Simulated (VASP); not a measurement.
```
CELL_PARAMETERS angstrom
      0.00000     2.96820     2.96820
      2.96820     0.00000     2.96820
      2.96820     2.96820     0.00000
ATOMIC_POSITIONS crystal
  Cd 0.00000 0.00000 0.00000
  S  0.25000 0.25000 0.25000
```

The base run (VASP): PBE GGA, plane waves, VASP's PBE PAW potentials (set 64). Numerical set-up: 400 eV cut-off, 7×7×7 Γ-centred mesh, Gaussian smearing of 0.050 eV, potentials Cd S.

The base run took about 6 core-seconds. The timings are rough (shared machines, no repeats); factors under 2 mean little.

The base run's pressure lies -0.39 GPa from that at 675 eV (Pulay error).

```json
[
 {"setting": "base run", "cost over the base run": "reference", "electronic steps": "14", "pressure (GPa)": "-0.36"},
 {"setting": "GGA = RE", "cost over the base run": "within a factor of 2", "electronic steps": "14", "pressure (GPa)": "1.13"},
 {"setting": "GGA = PS", "cost over the base run": "within a factor of 2", "electronic steps": "13", "pressure (GPa)": "-3.13"},
 {"setting": "GGA = 91", "cost over the base run": "within a factor of 2", "electronic steps": "14", "pressure (GPa)": "-0.43"},
 {"setting": "GGA = RP", "cost over the base run": "within a factor of 2", "electronic steps": "14", "pressure (GPa)": "1.67"},
 {"setting": "GGA removed, LMIXTAU = .TRUE., METAGGA = SCAN", "cost over the base run": "about 4 times", "electronic steps": "17", "pressure (GPa)": "-2.26"},
 {"setting": "GGA removed, LMIXTAU = .TRUE., METAGGA = TPSS", "cost over the base run": "___", "electronic steps": "___", "pressure (GPa)": "___"}
]
```

### Question
Some entries are withheld; supply them.

### Answer

- GGA removed, LMIXTAU = .TRUE., METAGGA = TPSS, cost over the base run: about 6 times
- GGA removed, LMIXTAU = .TRUE., METAGGA = TPSS, electronic steps: 21
- GGA removed, LMIXTAU = .TRUE., METAGGA = TPSS, pressure (GPa): -0.19

Left out are runs that failed, have no time on record or changed the cell.

The compound is CdS in the zinc blende structure, a metastable form; wurtzite is the usual one. The cell was not relaxed at this level.
